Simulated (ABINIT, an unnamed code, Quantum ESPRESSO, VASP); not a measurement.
## LaS (Fm-3m, 2 atoms in the cell) computed with different codes at matched settings

Self-consistent single point.

```
LaS
1.0
    0.00000     2.94160     2.94160
    2.94160     0.00000     2.94160
    2.94160     2.94160     0.00000
La S
1 1
Cartesian
  0.00000   0.00000   0.00000
  2.94160   2.94160   2.94160
```

Shared settings, as the unnamed code writes them: kpoints.mp_grid.grid = 8 8 8; scf.occupations.method = fermi_dirac; scf.occupations.width = 0.0073 Ry. Potentials and cutoffs stand in the table.

```csv
code,model,pressure (GPa),cutoff
ABINIT,"PBEsol, norm-conserving pseudopotentials (PseudoDojo nc-sr-04 PBEsol standard)",-3.28,1497 eV
unnamed code,"PBEsol, PAW files made with PBE",-3.17,default
Quantum ESPRESSO,"PBEsol, GBRV 1.5 ultrasoft (PBESOL) pseudopotentials",-3.17,40 Ry
VASP,"PBEsol, VASP's PBE PAW potentials (set 64)",-3.48,300 eV
```

The spread over the programs that give each value: pressure within 0.31 GPa.

The unnamed code's pressure includes its Pulay correction, which is below 0.01 GPa on the base mesh.

On the base mesh (7 7 7) the same programs gave: Quantum ESPRESSO pressure -3.14 GPa; ABINIT pressure -3.23 GPa; the unnamed code pressure -3.13 GPa; VASP pressure -3.43 GPa.

VASP's run is marked for a possible Pulay error in its stress at this cutoff; no cutoff test was made.

The starting cell comes from a database of computed structures (which also holds hypothetical and non-ambient phases and stackings), without a prior relaxation at this level.

Left out of this page: CP2K (on another mesh); Elk, FLEUR and SIESTA (not drawn, or without a comparable value).

Keys are those of the unnamed code.
